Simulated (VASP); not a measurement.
AgI (wurtzite): the cohesive energy from VASP (plane waves, PAW) at several levels of theory. Atoms are spin-polarised in a large box without symmetry, with the spin fixed by Hund's rule, and may not be in the lowest state of each functional; no zero-point energy is added. Spin-orbit coupling is left out, which shifts such energies by up to tenths of an eV for the heavy elements here.

```
level       cohesive energy (eV/atom)  error against measurement
----------  -------------------------  -------------------------
RPBE                             1.85                    -21.4 %
PBE-D3(BJ)                       2.52                     +6.8 %
```

Measured: 2.36 eV/atom at 0 K (as given by CRC Handbook of Chemistry and Physics, Standard Thermodynamic Properties of Chemical Substances; atomisation enthalpy at 298 K (2.350) less the gas atoms' H298-H0 (0.064), plus the solid's thermal (0.067) and zero-point (0.011) energy from a Debye model with theta = 112 K fitted to S(298) = 115.5 J/(mol K); atoms in their measured spin-orbit ground levels; the uncertainty is an estimate of this correction alone).

The cell of the RPBE run:

```
CELL_PARAMETERS angstrom
      2.40061    -4.15798     0.00000
      2.40061     4.15798     0.00000
      0.00000     0.00000     7.84744
ATOMIC_POSITIONS crystal
  Ag 0.66667 0.33333 0.50015
  Ag 0.33333 0.66667 0.00015
  I  0.66667 0.33333 0.87485
  I  0.33333 0.66667 0.37485
```

Only levels that ran to the end are used. Left out are those held back, those with too coarse a band path, GW runs whose mesh misses a band edge, hybrids' fits of cells that aren't cubic and levels without matching references; a question may draw on a part of the rest.
